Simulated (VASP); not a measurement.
Input for VASP

### INCAR
```
ISIF  =  3
EDIFF  =  1E-6
NELM  =  100
LASPH  =  .TRUE.   ! aspherical one-centre terms
ENCUT  =  500   ! plane-wave cut-off (eV)
LREAL  =  .FALSE.
ISMEAR  =  1   ! Methfessel-Paxton
IBRION  =  2   ! conjugate gradients
EDIFFG  =  -0.02   ! ionic stop
LCHARG  =  .FALSE.
PREC  =  Accurate
ALGO  =  Normal
LWAVE  =  .FALSE.
LMAXMIX  =  4   ! l cut-off of mixed one-centre charges
SYSTEM  =  Sn
NSW  =  40
SIGMA  =  0.1
```

### KPOINTS
```
Automatic
0
Gamma
  10 10 10
0 0 0
```

### POSCAR
```
Sn
1.0
  0.0000000000   3.2382600529   3.2382600529
  3.2382600529   0.0000000000   3.2382600529
  3.2382600529   3.2382600529   0.0000000000
Sn
2
Cart
  0.0000000000   0.0000000000   0.0000000000
  1.6191300264   1.6191300264   1.6191300264
```

POTCAR, in this order: Sn_d (LDA.64 set). Program: vasp_std.

Task: Translate this LDA calculation to the unnamed code.

Result: One equivalent input (not run):
Unnamed-code input:
```yaml
crystal:
  lattice:
    - [0.0000000, 3.2382601, 3.2382601]
    - [3.2382601, 0.0000000, 3.2382601]
    - [3.2382601, 3.2382601, 0.0000000]
  atoms:
    - { symbol: Sn, position: [0.0000000, 0.0000000, 0.0000000] }
    - { symbol: Sn, position: [0.2500000, 0.2500000, 0.2500000] }
kpoints:
  mp_grid: { grid: [10, 10, 10] }
hamiltonian:
  xc: lda
  pseudopotentials: { kind: paw }
scf:
  occupations: { method: methfessel_paxton, width: 0.1 }
  max_iter: 100
relax:
  max_steps: 40
  f_tol: 0.02
  cell: {}
output: { forces: true, stress: true, eigenvalues: true }
```
What does not carry over: each code has its own PAW files, so the cut-off isn't converted (ENCUT is set for VASP's; basis.ecutwfc is left out, and the unnamed code then takes the one that its files recommend); the unnamed code stops its SCF on the density residual and VASP on the energy change (EDIFF); the unnamed code's lda is the Perdew-Wang form, while the LDA potentials of VASP carry Perdew-Zunger's.

The compound is Sn in the diamond structure, grey tin, stable below 13 °C. It was relaxed first.
